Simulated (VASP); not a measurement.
# LaCo2 (Fd-3m) in VASP: notebook, part 2 of 2

VASP 6.6.1.

### 3 Single point, PBEsol, collinear spin, ferrimagnetic start

Contents of INCAR:

```
PREC = Accurate ; ENCUT = 600
EDIFF = 1E-6 ; ISMEAR = 0
SIGMA = 0.1 ; LREAL = F
LASPH = T ; NELM = 200
ALGO = Normal ; ISIF = 2
LWAVE = F ; LCHARG = F
ISPIN = 2 ; MAGMOM = -0.22 -0.22 1.12 1.12 1.12 1.12
LORBIT = 11 ; LMAXMIX = 6
GGA = PS ; NBANDS = 42
GGA_COMPAT = F
```

Contents of KPOINTS:

```
regular mesh
0
Gamma
  6 6 6
```

Contents of POSCAR:

```
LaCo2
1.0
    0.0000000000      3.5700074386      3.5700074386
    3.5700074386      0.0000000000      3.5700074386
    3.5700074386      3.5700074386      0.0000000000
La Co
2 4
Direct
    0.7500000000      0.7500000000      0.7500000000
    0.5000000000      0.5000000000      0.5000000000
    0.1250000000      0.1250000000      0.1250000000
    0.6250000000      0.1250000000      0.1250000000
    0.1250000000      0.6250000000      0.1250000000
    0.1250000000      0.1250000000      0.6250000000
```

Potentials or basis: VASP PAW PBE potentials, release 64 (La, Co).

Run with:

```sh
cat potpaw_PBE.64/La/POTCAR potpaw_PBE.64/Co/POTCAR > POTCAR
mpirun -np 1 vasp_std > vasp.out
```

OUTCAR:

```text
PREC = Accurate
   ENCUT = 600
   EDIFF = 1E-6
   ISMEAR = 0
   LREAL = F
   LASPH = T
   NELM = 200
   ISIF = 2
   ISPIN = 2
   LORBIT = 11
   GGA = PS

 ion  position               nearest neighbor table
   1  0.750  0.750  0.750-   4 2.96   5 2.96   6 2.96   3 2.96   4 2.96   5 2.96   3 2.96   4 2.96
                             6 2.96   3 2.96   5 2.96   6 2.96   2 3.09   2 3.09   2 3.09   2 3.09
   2  0.500  0.500  0.500-   3 2.96   5 2.96   6 2.96   3 2.96   4 2.96   6 2.96   3 2.96   4 2.96
                             5 2.96   4 2.96   5 2.96   6 2.96   1 3.09   1 3.09   1 3.09   1 3.09
   3  0.125  0.125  0.125-   4 2.52   5 2.52   6 2.52   6 2.52   5 2.52   4 2.52   2 2.96   1 2.96
                             2 2.96   1 2.96   2 2.96   1 2.96
   4  0.625  0.125  0.125-   3 2.52   6 2.52   5 2.52   3 2.52   5 2.52   6 2.52   1 2.96   2 2.96
                             1 2.96   2 2.96   1 2.96   2 2.96
   5  0.125  0.625  0.125-   3 2.52   6 2.52   3 2.52   4 2.52   6 2.52   4 2.52   1 2.96   1 2.96
                             2 2.96   1 2.96   2 2.96   2 2.96
   6  0.125  0.125  0.625-   3 2.52   3 2.52   4 2.52   5 2.52   5 2.52   4 2.52   1 2.96   2 2.96
                             2 2.96   1 2.96   2 2.96   1 2.96

  LATTYP: Found a face centered cubic cell.
 ALAT       =     7.1400148772

  Lattice vectors:

 A1 = (   0.0000000000,   3.5700074386,   3.5700074386)
 A2 = (   3.5700074386,   0.0000000000,   3.5700074386)
 A3 = (   3.5700074386,   3.5700074386,   0.0000000000)

Analysis of symmetry for initial positions (statically):
=====================================================================
 Subroutine PRICEL returns:
 Original cell was already a primitive cell.

 Routine SETGRP: Setting up the symmetry group for a
 face centered cubic supercell.

 Subroutine GETGRP returns: Found 48 space group operations
 (whereof 24 operations were pure point group operations)
 out of a pool of 48 trial point group operations.

[... 191 lines left out ...]
      3      -5.2261      1.00000
      4      -5.2261      1.00000
      5      -5.2261      1.00000
      6      -3.7349      1.00000
[... 693 lines left out ...]
     40      14.2874      0.00000
     41      14.7698      0.00000
 Fermi energy:        11.1806930016

 spin component 2

 k-point     1 :       0.0000    0.0000    0.0000
  band No.  band energies     occupation
      1     -20.8689      1.00000
      2     -19.8555      1.00000
      3      -5.2507      1.00000
      4      -5.2507      1.00000
      5      -5.2507      1.00000
      6      -3.7561      1.00000
[... 693 lines left out ...]
     40      14.2716      0.00000
     41      14.7567      0.00000
 [bands above 41 left out]

------------------------ aborting loop because EDIFF is reached ----------------------------------------

  FORCE on cell =-STRESS in cart. coord.  units (eV):
  Direction    XX          YY          ZZ          XY          YZ          ZX
  --------------------------------------------------------------------------------------
  -------------------------------------------------------------------------------------
  Total       -0.2368289     -0.2368289     -0.2368289     -0.0000000      0.0000000      0.0000000
  in kB       -4.1697299     -4.1697299     -4.1697299     -0.0000000      0.0000000      0.0000000
  external PRESSURE =      -4.1697299 kB  Pullay stress =       0.0000000 kB

 VOLUME and BASIS-vectors are now :
 -----------------------------------------------------------------------------
  energy-cutoff  :      600.00
  volume of cell :       91.00
      direct lattice vectors                 reciprocal lattice vectors
     0.000000000  3.570007439  3.570007439    -0.140055731  0.140055731  0.140055731
     3.570007439  0.000000000  3.570007439     0.140055731 -0.140055731  0.140055731
     3.570007439  3.570007439  0.000000000     0.140055731  0.140055731 -0.140055731

 POSITION                                       TOTAL-FORCE (eV/Angst)
 -----------------------------------------------------------------------------------
      5.35501      5.35501      5.35501         0.000000      0.000000      0.000000
      3.57001      3.57001      3.57001        -0.000000     -0.000000     -0.000000
      0.89250      0.89250      0.89250        -0.000000      0.000000      0.000000
      0.89250      2.67751      2.67751        -0.000000      0.000000      0.000000
      2.67751      0.89250      2.67751        -0.000000      0.000000      0.000000
      2.67751      2.67751      0.89250        -0.000000      0.000000      0.000000
 -----------------------------------------------------------------------------------
    total drift:                                0.000000     -0.000000      0.000000

  FREE ENERGIE OF THE ION-ELECTRON SYSTEM (eV)
  ---------------------------------------------------
  free  energy   TOTEN  =       -42.0417878571 eV

  energy  without entropy=      -42.0021322303  energy(sigma->0) =      -42.02196004

 total charge

# of ion       s       p       d       f       tot
--------------------------------------------------
    1        2.087   5.530   1.101   0.275   8.993
    2        2.087   5.530   1.101   0.275   8.993
    3        0.512   0.401   7.369   0.000   8.283
    4        0.512   0.401   7.369   0.000   8.283
    5        0.512   0.401   7.369   0.000   8.283
    6        0.512   0.401   7.369   0.000   8.283
--------------------------------------------------
tot          6.224  12.666  31.679   0.550  51.119

 magnetization (x)

# of ion       s       p       d       f       tot
--------------------------------------------------
    1       -0.005  -0.002  -0.029  -0.009  -0.045
    2       -0.005  -0.002  -0.029  -0.009  -0.045
    3       -0.001  -0.006   0.181   0.000   0.174
    4       -0.001  -0.006   0.181   0.000   0.174
    5       -0.001  -0.006   0.181   0.000   0.174
    6       -0.001  -0.006   0.181   0.000   0.174
--------------------------------------------------
tot         -0.016  -0.027   0.668  -0.019   0.606
```

stdout:

```text
POSCAR found type information on POSCAR LaCo
 POSCAR found :  2 types and       6 ions
 scaLAPACK will be used
 -----------------------------------------------------------------------------
|                                                                             |
|                                                                             |
|     You enforced a specific xc type in the INCAR file but a different       |
|     I HOPE YOU KNOW WHAT YOU ARE DOING!                                     |
|                                                                             |
 -----------------------------------------------------------------------------

 LDA part: xc-table for (Slater+PW92), standard interpolation
 POSCAR, INCAR and KPOINTS ok, starting setup
 FFT: planning ... GRIDC
 FFT: planning ... GRID_SOFT
 FFT: planning ... GRID
 WAVECAR not read
 entering main loop
```

Wall time 14 min (1 thread of Intel Xeon 8259CL, shared host); peak memory 0.38 GiB.

What came out:

```yaml
Free_energy: -42.0418 eV
Pressure: -0.4 GPa
Net_moment: 0.54 μB per cell
Site_moments: La -0.04; Co +0.17 μB
Valence_electrons_inside_the_program's_atomic_spheres: La 8.99; Co 8.28
```

Caveat: the PAW data sets were made with another functional, which shifts forces and pressure a little.
